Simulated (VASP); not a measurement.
Method: PBE0 hybrid, VASP's PBE PAW potentials (set 64) (plane waves; VASP).

A VASP calculation is set up with these files.

**POSCAR**
```
CdI2
1
    4.1833600000     0.0000000000     0.0000000000
   -2.0916800000     3.6228960000     0.0000000000
    0.0000000000     0.0000000000    28.4084220000
Cd I
4 8
Direct
  0.0000000000   0.0000000000   0.0000000000
  0.6666670000   0.3333330000   0.7499500000
  0.3333330000   0.6666670000   0.2500500000
  0.0000000000   0.0000000000   0.5000000000
  0.0000000000   0.0000000000   0.3091700000
  0.0000000000   0.0000000000   0.6908300000
  0.6666670000   0.3333330000   0.4411000000
  0.3333330000   0.6666670000   0.5589000000
  0.3333330000   0.6666670000   0.8091300000
  0.6666670000   0.3333330000   0.1908700000
  0.6666670000   0.3333330000   0.9411000000
  0.3333330000   0.6666670000   0.0589000000
```

KPOINTS:
```
Automatic mesh
0
Gamma
2 2 1
0 0 0
```

INCAR:
```
# general
SYSTEM    =  CdI2
PREC      =  Accurate
ENCUT     =  300   # plane-wave cut-off (eV)
LREAL     =  .FALSE.   # projection in real space or not
LASPH     =  .TRUE.   # aspherical one-centre terms
ISYM      =  3

# electronic loop
EDIFF     =  1E-6   # SCF stop (eV)
NELM      =  100
ALGO      =  Normal
LMAXMIX   =  4   # l cut-off of mixed one-centre charges

# smearing
ISMEAR    =  0
SIGMA     =  0.01   # width (eV)

# functional
GGA       =  PE   # PBE
LHFCALC   =  .TRUE.
AEXX      =  0.25
HFRCUT    =  -1
PRECFOCK  =  Fast

# ions
ISIF      =  2   # forces and stress, cell fixed

# output
LWAVE     =  .FALSE.
LCHARG    =  .FALSE.
```

POTCAR, in this order: Cd I (PBE.64 set). Program: vasp_std.

### Question
What will the output report for the number of irreducible k-points (NKPTS), largest plane-wave count, number of space-group operations, FFT grid (NGX, NGY, NGZ)?

### Answer

number of irreducible k-points (NKPTS): 2
largest plane-wave count: 5104
number of space-group operations: 12
FFT grid (NGX, NGY, NGZ): 24 × 24 × 160

The structure comes from a computed database's CdI2 entry; how it stands against other phases isn't given here. The cell was not relaxed at this level. The k-mesh is coarse (spacing up to 0.87 per Å, 2π included), which matters for energies and gaps; the counts above are simply fixed by the input. The run is one of a series of settings (KPOINTS 2×2×1 Γ-centred mesh against the base run), some of them coarse on purpose.
